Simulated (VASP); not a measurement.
Here is the system:

```
Al3Pt2
1.0
    4.20714     0.00000     0.00000
   -2.10357     3.64349     0.00000
    0.00000     0.00000     5.18896
Al Pt
3 2
Direct
  0.00000   0.00000   0.00000
  0.33333   0.66667   0.64683
  0.66667   0.33333   0.35317
  0.33333   0.66667   0.16613
  0.66667   0.33333   0.83387
```

These are PBE GGA, VASP's PBE PAW potentials (set 64) (plane waves; VASP) values and carry that method's errors. Run with LREAL = Auto, 400 eV cut-off, 8×8×6 Γ-centred mesh, first-order Methfessel-Paxton smearing of 0.10 eV, potentials Al Pt.

**Question.** Give the stress tensor in GPa (positive for a compressed cell).

**Answer.** 
```
3.64  0.00  0.00
0.00  3.64  0.00
0.00  0.00  3.95
```
The pressure is its mean diagonal, 3.74 GPa.

The structure comes from a computed database's Al3Pt2 entry (P-3m1); how it stands against other phases isn't given here. The cell was not relaxed at this level. The run is one of a series of settings (LREAL = Auto against the base run), some of them coarse on purpose. The electron count is odd and the run is not spin-polarised, which forces a metal.
